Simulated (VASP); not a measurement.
These are revTPSS meta-GGA, VASP's PBE PAW potentials (set 64) (plane waves; VASP 6.6.1) values and carry that method's errors.

A VASP calculation is set up with these files.

POSCAR:
```
MgS
1
    0.0000000000     2.5792693727     2.5792693727
    2.5792693727     0.0000000000     2.5792693727
    2.5792693727     2.5792693727     0.0000000000
Mg S
1 1
Direct
  0.0000000000   0.0000000000   0.0000000000
  0.5000000000   0.5000000000   0.5000000000
```

**KPOINTS**
```
Automatic mesh
0
Gamma
9 9 9
0 0 0
```

### INCAR
```
LASPH = .TRUE.   ! aspherical one-centre terms
METAGGA = RTPSS
EDIFF = 1E-7   ! SCF stop (eV)
NELM = 100
SYSTEM = MgS
ALGO = Normal   ! blocked Davidson
ISMEAR = 0   ! Gaussian
ENCUT = 520   ! plane-wave cut-off (eV)
LREAL = .FALSE.   ! projection in real space or not
ISIF = 2
LCHARG = .FALSE.
SIGMA = 0.05   ! width (eV)
PREC = Accurate
LMIXTAU = .TRUE.
LWAVE = .FALSE.
```

POTCAR, in this order: Mg S (PBE.64 set). Program: vasp_std.

The resulting files:

**OSZICAR**
```
       N       E                     dE             d eps       ncg     rms          rms(c)
DAV:   1     0.329574185520E+02    0.32957E+02   -0.40275E+03   576   0.913E+02
DAV:   2    -0.868933507813E+01   -0.41647E+02   -0.39841E+02   872   0.171E+02
DAV:   3    -0.107094767213E+02   -0.20201E+01   -0.20201E+01   848   0.464E+01
DAV:   4    -0.107229598500E+02   -0.13483E-01   -0.13483E-01   992   0.461E+00
DAV:   5    -0.107230312528E+02   -0.71403E-04   -0.71403E-04   912   0.206E-01    0.644E+00
DAV:   6    -0.111883507247E+02   -0.46532E+00   -0.61409E+00   560   0.382E+01    0.232E+00
DAV:   7    -0.112159088052E+02   -0.27558E-01   -0.56694E-01   728   0.724E+00    0.197E+00
DAV:   8    -0.112938389263E+02   -0.77930E-01   -0.12446E-01   568   0.480E+00    0.129E+00
DAV:   9    -0.113020046059E+02   -0.81657E-02   -0.97676E-02   560   0.433E+00    0.179E-01
DAV:  10    -0.113366829072E+02   -0.34678E-01   -0.11173E-01   560   0.397E+00    0.276E-01
DAV:  11    -0.113449286226E+02   -0.82457E-02   -0.79675E-03   728   0.776E-01    0.199E-01
DAV:  12    -0.113447350106E+02    0.19361E-03   -0.28514E-04   704   0.180E-01    0.294E-01
DAV:  13    -0.113446997941E+02    0.35217E-04   -0.57971E-04   648   0.251E-01    0.438E-02
DAV:  14    -0.113450687147E+02   -0.36892E-03   -0.47685E-05   616   0.738E-02    0.378E-02
DAV:  15    -0.113451877882E+02   -0.11907E-03   -0.34672E-05   576   0.536E-02    0.129E-02
DAV:  16    -0.113451830927E+02    0.46955E-05   -0.93011E-07   880   0.101E-02    0.119E-02
DAV:  17    -0.113451966506E+02   -0.13558E-04   -0.55110E-06   568   0.201E-02    0.637E-03
DAV:  18    -0.113451966716E+02   -0.20987E-07   -0.20271E-07   728   0.470E-03
   1 F= -.11345197E+02 E0= -.11345197E+02  d E =-.884255E-12
```

**OUTCAR**
```
------------------------ aborting loop because EDIFF is reached ----------------------------------------
  FORCE on cell =-STRESS in cart. coord.  units (eV):
  Direction    XX          YY          ZZ          XY          YZ          ZX
  --------------------------------------------------------------------------------------
  Total        0.5396136      0.5396136      0.5396136     -0.0000000      0.0000000      0.0000000
  in kB       25.1926229     25.1926229     25.1926229     -0.0000000      0.0000000      0.0000000
  external PRESSURE =      25.1926229 kB  Pullay stress =       0.0000000 kB
  volume of cell :       34.32
      direct lattice vectors                 reciprocal lattice vectors
     0.000000000  2.579269373  2.579269373    -0.193853347  0.193853347  0.193853347
     2.579269373  0.000000000  2.579269373     0.193853347 -0.193853347  0.193853347
     2.579269373  2.579269373  0.000000000     0.193853347  0.193853347 -0.193853347
 POSITION                                       TOTAL-FORCE (eV/Angst)
 -----------------------------------------------------------------------------------
      0.00000      0.00000      0.00000        -0.000000      0.000000      0.000000
      2.57927      2.57927      2.57927         0.000000     -0.000000     -0.000000
 -----------------------------------------------------------------------------------
    total drift:                                0.000000      0.000000     -0.000000
  FREE ENERGIE OF THE ION-ELECTRON SYSTEM (eV)
  ---------------------------------------------------
  free  energy   TOTEN  =       -11.3451966716 eV

  energy  without entropy=      -11.3451966716  energy(sigma->0) =      -11.34519667
```
(Selected blocks of OUTCAR.)

**OUTCAR**
```
 val. band max:        3.8931710907   @ k =   0.0000   0.0000   0.0000

 cond. band min:       7.1237035295   @ k =   0.4444   0.4444   0.0000


 Fermi energy:         4.1093473028

 k-point     1 :       0.0000    0.0000    0.0000
  band No.  band energies     occupation
      1      -9.2637      2.00000
      2       3.8932      2.00000
      3       3.8932      2.00000
      4       3.8932      2.00000
      5       8.1395      0.00000
      6      12.0617      0.00000
      7      12.0617      0.00000
      8      12.0617      0.00000

 k-point     2 :       0.1111    0.0000    0.0000
  band No.  band energies     occupation
      1      -9.1366      2.00000
      2       3.0155      2.00000
      3       3.8054      2.00000
      4       3.8054      2.00000
      5       8.8025      0.00000
      6      11.7384      0.00000
      7      12.2945      0.00000
      8      12.2945      0.00000

 k-point     3 :       0.2222    0.0000    0.0000
  band No.  band energies     occupation
      1      -8.7834      2.00000
      2       1.3938      2.00000
      3       3.6017      2.00000
      4       3.6017      2.00000
      5       9.2230      0.00000
      6      12.1764      0.00000
      7      12.1764      0.00000
      8      12.2463      0.00000

 k-point     4 :       0.3333    0.0000    0.0000
  band No.  band energies     occupation
      1      -8.3067      2.00000
      2      -0.1012      2.00000
      3       3.3960      2.00000
      4       3.3960      2.00000
      5       8.9029      0.00000
      6      11.5365      0.00000
      7      11.5365      0.00000
      8      13.8374      0.00000

 k-point     5 :       0.4444    0.0000    0.0000
  band No.  band energies     occupation
      1      -7.9292      2.00000
      2      -1.0233      2.00000
      3       3.2736      2.00000
      4       3.2736      2.00000
      5       8.6549      0.00000
      6      11.1485      0.00000
      7      11.1485      0.00000
...
```

The compound is MgS in the rock salt structure. This cell is one point of a volume scan, at 0.97 of the reference volume.
